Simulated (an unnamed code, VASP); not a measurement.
# Tl2Se: VASP beside the unnamed code, part 2 of 3

Aim: how closely do two programs agree when they are given the same cell, functional and k mesh? The cell is generated by rule, not measured, and may not be a known phase. The cell is taken from a series of runs on this material, whose earlier steps may have relaxed, scaled, displaced or heated it; both programs get it as it stands.

VASP 6.6.1 and the unnamed code.

So far: Set-up; VASP: zone-centre phonons, PBE.

## (2) VASP: zone-centre phonons, PBE (continued)

Level of this step: PBE; plane waves and PAW (Se, Tl_d); invented cell (VASP).

OUTCAR, selected parts (step 2):

```text
ion  position               nearest neighbor table
   1  0.500  0.500  0.100-   4 3.08   6 3.08   4 3.08   6 3.08   5 3.10   3 3.10
   2  0.000  0.000  0.900-   3 3.08   5 3.08   3 3.08   5 3.08   4 3.10   6 3.10
   3  0.500  0.253  0.741-   2 3.08   2 3.08   1 3.10   5 3.74   5 3.82   6 3.95   6 3.95
   4  0.000  0.753  0.259-   1 3.08   1 3.08   2 3.10   6 3.74   6 3.82   5 3.95   5 3.95
   5  0.500  0.747  0.741-   2 3.08   2 3.08   1 3.10   3 3.74   3 3.82   4 3.95   4 3.95
   6  0.000  0.247  0.259-   1 3.08   1 3.08   2 3.10   4 3.74   4 3.82   3 3.95   3 3.95

  LATTYP: Found a simple orthorhombic cell.
 ALAT       =     4.2964472022
 B/A-ratio  =     1.6041332204
 C/A-ratio  =     1.7595830144

 Subroutine GETGRP returns: Found  8 space group operations
 (whereof  4 operations were pure point group operations)

The static configuration has the point symmetry C_2v.
 The point group associated with its full space group is D_2h.

 Found     60 irreducible k-points:

   k-points           NKPTS =     60   k-points in BZ     NKDIM =     60   number of bands    NBANDS=     39

   dimension x,y,z NGX =    32 NGY =   56 NGZ =   50
   dimension x,y,z NGXF=    64 NGYF=  112 NGZF=  100

   ENCUT  =  500.0 eV  36.75 Ry    6.06 a.u.   7.83 13.78 12.57*2*pi/ulx,y,z

   NELECT =      64.0000    total number of electrons

 k-points in reciprocal lattice and weights: Automatic mesh
   0.00000000  0.00000000  0.00000000       0.005
   0.12500000  0.00000000  0.00000000       0.010
   0.25000000  0.00000000  0.00000000       0.010
   0.37500000  0.00000000  0.00000000       0.010
   0.50000000  0.00000000  0.00000000       0.005
   0.00000000  0.25000000  0.00000000       0.010
   0.12500000  0.25000000  0.00000000       0.021
   0.25000000  0.25000000  0.00000000       0.021
   0.37500000  0.25000000  0.00000000       0.021
[...]
0.37500000  0.50000000  0.50000000       0.010
   0.50000000  0.50000000  0.50000000       0.005

 average (electrostatic) potential at core
       1 -54.7156       2 -54.7156       3 -86.3438       4 -86.3438       5 -86.3438
       6 -86.3438

 Eigenvectors and eigenvalues of the dynamical matrix
 ----------------------------------------------------

   1 f  =    4.021106 THz    25.265355 2PiTHz  134.129662 cm-1    16.629951 meV
             X         Y         Z           dx          dy          dz
      2.148224  3.779978  0.686175    -0.000000   -0.666491    0.000000
      0.000000  0.000000  6.205898    -0.000000    0.666491    0.000000
      2.148224  1.912005  5.104175    -0.000000   -0.061827    0.155152
      0.000000  5.691983  1.787899     0.000000    0.061827    0.155152
      2.148224  5.647950  5.104175     0.000000   -0.061827   -0.155152
      0.000000  1.867973  1.787899     0.000000    0.061827   -0.155152

   2 f  =    3.367698 THz    21.159873 2PiTHz  112.334329 cm-1    13.927675 meV
             X         Y         Z           dx          dy          dz
      2.148224  3.779978  0.686175    -0.000000    0.000000   -0.646464
      0.000000  0.000000  6.205898    -0.000000    0.000000   -0.646464
      2.148224  1.912005  5.104175    -0.000000   -0.030942    0.200212
      0.000000  5.691983  1.787899     0.000000    0.030942    0.200212
      2.148224  5.647950  5.104175     0.000000    0.030942    0.200212
      0.000000  1.867973  1.787899     0.000000   -0.030942    0.200212

   3 f  =    2.766559 THz    17.382800 2PiTHz   92.282461 cm-1    11.441562 meV
             X         Y         Z           dx          dy          dz
      2.148224  3.779978  0.686175     0.000000    0.000000   -0.588003
      0.000000  0.000000  6.205898     0.000000    0.000000    0.588003
      2.148224  1.912005  5.104175    -0.000000    0.277617   -0.007397
      0.000000  5.691983  1.787899    -0.000000    0.277617    0.007397
      2.148224  5.647950  5.104175    -0.000000   -0.277617   -0.007397
      0.000000  1.867973  1.787899    -0.000000   -0.277617    0.007397

   4 f  =    2.656414 THz    16.690743 2PiTHz   88.608442 cm-1    10.986042 meV
             X         Y         Z           dx          dy          dz
      2.148224  3.779978  0.686175    -0.647159   -0.000000   -0.000000
      0.000000  0.000000  6.205898    -0.647159   -0.000000    0.000000
      2.148224  1.912005  5.104175     0.201476    0.000000   -0.000000
      0.000000  5.691983  1.787899     0.201476    0.000000    0.000000
      2.148224  5.647950  5.104175     0.201476    0.000000    0.000000
      0.000000  1.867973  1.787899     0.201476    0.000000   -0.000000

   5 f  =    2.655504 THz    16.685026 2PiTHz   88.578092 cm-1    10.982279 meV
             X         Y         Z           dx          dy          dz
      2.148224  3.779978  0.686175    -0.000000    0.636750    0.000000
      0.000000  0.000000  6.205898    -0.000000    0.636750   -0.000000
      2.148224  1.912005  5.104175     0.000000   -0.197965    0.089913
      0.000000  5.691983  1.787899     0.000000   -0.197965   -0.089913
      2.148224  5.647950  5.104175     0.000000   -0.197965   -0.089913
      0.000000  1.867973  1.787899     0.000000   -0.197965    0.089913

   6 f  =    2.642204 THz    16.601457 2PiTHz   88.134437 cm-1    10.927273 meV
             X         Y         Z           dx          dy          dz
      2.148224  3.779978  0.686175    -0.655493   -0.000000    0.000000
      0.000000  0.000000  6.205898     0.655493   -0.000000    0.000000
      2.148224  1.912005  5.104175    -0.187521    0.000000   -0.000000
      0.000000  5.691983  1.787899     0.187521    0.000000    0.000000
      2.148224  5.647950  5.104175    -0.187521    0.000000    0.000000
      0.000000  1.867973  1.787899     0.187521    0.000000   -0.000000

   7 f  =    2.104633 THz    13.223797 2PiTHz   70.202987 cm-1     8.704057 meV
             X         Y         Z           dx          dy          dz
      2.148224  3.779978  0.686175    -0.000000   -0.000000    0.040333
      0.000000  0.000000  6.205898    -0.000000   -0.000000    0.040333
      2.148224  1.912005  5.104175     0.000000   -0.499041   -0.012010
      0.000000  5.691983  1.787899    -0.000000    0.499041   -0.012010
      2.148224  5.647950  5.104175    -0.000000    0.499041   -0.012010
      0.000000  1.867973  1.787899     0.000000   -0.499041   -0.012010

   8 f  =    1.976502 THz    12.418729 2PiTHz   65.929013 cm-1     8.174152 meV
             X         Y         Z           dx          dy          dz
      2.148224  3.779978  0.686175     0.000000    0.000000   -0.111639
      0.000000  0.000000  6.205898    -0.000000    0.000000    0.111639
      2.148224  1.912005  5.104175     0.000000   -0.105376    0.482353
      0.000000  5.691983  1.787899    -0.000000   -0.105376   -0.482353
      2.148224  5.647950  5.104175    -0.000000    0.105376    0.482353
      0.000000  1.867973  1.787899     0.000000    0.105376   -0.482353

   9 f  =    1.345338 THz     8.453007 2PiTHz   44.875639 cm-1     5.563868 meV
             X         Y         Z           dx          dy          dz
      2.148224  3.779978  0.686175    -0.000000   -0.184649   -0.000000
      0.000000  0.000000  6.205898     0.000000    0.184649    0.000000
      2.148224  1.912005  5.104175     0.000000   -0.153260   -0.457672
      0.000000  5.691983  1.787899     0.000000    0.153260   -0.457672
      2.148224  5.647950  5.104175    -0.000000   -0.153260    0.457672
      0.000000  1.867973  1.787899    -0.000000    0.153260    0.457672

  10 f  =    1.222332 THz     7.680138 2PiTHz   40.772602 cm-1     5.055156 meV
             X         Y         Z           dx          dy          dz
      2.148224  3.779978  0.686175    -0.000000   -0.000000   -0.000000
      0.000000  0.000000  6.205898    -0.000000   -0.000000    0.000000
      2.148224  1.912005  5.104175     0.500000   -0.000000    0.000000
      0.000000  5.691983  1.787899     0.500000   -0.000000   -0.000000
      2.148224  5.647950  5.104175    -0.500000    0.000000   -0.000000
      0.000000  1.867973  1.787899    -0.500000    0.000000    0.000000

  11 f  =    1.118359 THz     7.026860 2PiTHz   37.304456 cm-1     4.625161 meV
             X         Y         Z           dx          dy          dz
      2.148224  3.779978  0.686175     0.000000    0.116504    0.000000
      0.000000  0.000000  6.205898    -0.000000    0.116504   -0.000000
      2.148224  1.912005  5.104175     0.000000   -0.036025   -0.491849
      0.000000  5.691983  1.787899     0.000000   -0.036025    0.491849
      2.148224  5.647950  5.104175    -0.000000   -0.036025    0.491849
      0.000000  1.867973  1.787899     0.000000   -0.036025   -0.491849

  12 f  =    1.023278 THz     6.429443 2PiTHz   34.132870 cm-1     4.231935 meV
             X         Y         Z           dx          dy          dz
      2.148224  3.779978  0.686175     0.000000    0.000000   -0.376549
      0.000000  0.000000  6.205898    -0.000000    0.000000    0.376549
      2.148224  1.912005  5.104175    -0.000000   -0.402274   -0.131457
      0.000000  5.691983  1.787899     0.000000   -0.402274    0.131457
      2.148224  5.647950  5.104175     0.000000    0.402274   -0.131457
      0.000000  1.867973  1.787899    -0.000000    0.402274    0.131457

  13 f  =    1.004094 THz     6.308908 2PiTHz   33.492969 cm-1     4.152597 meV
             X         Y         Z           dx          dy          dz
      2.148224  3.779978  0.686175     0.000000   -0.000000   -0.000000
      0.000000  0.000000  6.205898     0.000000    0.000000    0.000000
      2.148224  1.912005  5.104175     0.500000   -0.000000   -0.000000
      0.000000  5.691983  1.787899    -0.500000   -0.000000    0.000000
      2.148224  5.647950  5.104175    -0.500000    0.000000   -0.000000
      0.000000  1.867973  1.787899     0.500000    0.000000    0.000000
    [... 43 further lines ...]
      2.148224  5.647950  5.104175     0.000000    0.000440   -0.458008
      0.000000  1.867973  1.787899     0.000000   -0.000440   -0.458008

 MACROSCOPIC STATIC DIELECTRIC TENSOR IONIC CONTRIBUTION
 ------------------------------------------------------
           7.729969    -0.000000     0.000000
          -0.000000    13.715286    -0.000000
           0.000000    -0.000000     2.859512
 ------------------------------------------------------

 ELASTIC MODULI CONTR FROM IONIC RELAXATION (kBar)
 Direction    XX          YY          ZZ          XY          YZ          ZX
 --------------------------------------------------------------------------------
 XX         -90.0682   -106.9610    -99.0340     -0.0000      0.0000     -0.0000
 YY        -106.9610   -143.9973   -146.1459     -0.0000      0.0000      0.0000
 ZZ         -99.0340   -146.1459   -225.5894     -0.0000      0.0000      0.0000
 XY          -0.0000     -0.0000     -0.0000    -59.0027      0.0000      0.0000
 YZ           0.0000      0.0000      0.0000      0.0000    -84.7498      0.0000
 ZX          -0.0000      0.0000      0.0000     -0.0000      0.0000    -35.4344
 --------------------------------------------------------------------------------

 PIEZOELECTRIC TENSOR IONIC CONTR  for field in x, y, z        (C/m^2)
          XX          YY          ZZ          XY          YZ          ZX
  --------------------------------------------------------------------------------
  x     0.00000     0.00000     0.00000    -0.00000    -0.00000    -0.00000
  y     0.00000     0.00000     0.00000    -0.00000     0.00000     0.00000
  z    -0.00000    -0.00000    -0.00000     0.00000     0.00000     0.00000
```

With a direct gap this small, the dielectric response converges slowly with the mesh, so tensor and charges are uncertain; a mesh that holds the point of the least gap tends to give too large a tensor.

(Part 2 of 3 ends here.)

[Lines on the potential files, build, host, timing and source positions are cut from VASP's logs without a mark.]

[Logs are printed without paths, hosts, clocks, repeated set-up lines and the standing remarks that a program may print on its own settings, such as how far it seeks lower states.]

[Hosts, paths, dates, database ids (printed as entryN), source tags and the programs' standing remarks are cut or masked in the printed files.]

[VASP runs that did not converge can be left out without a line of their own.]
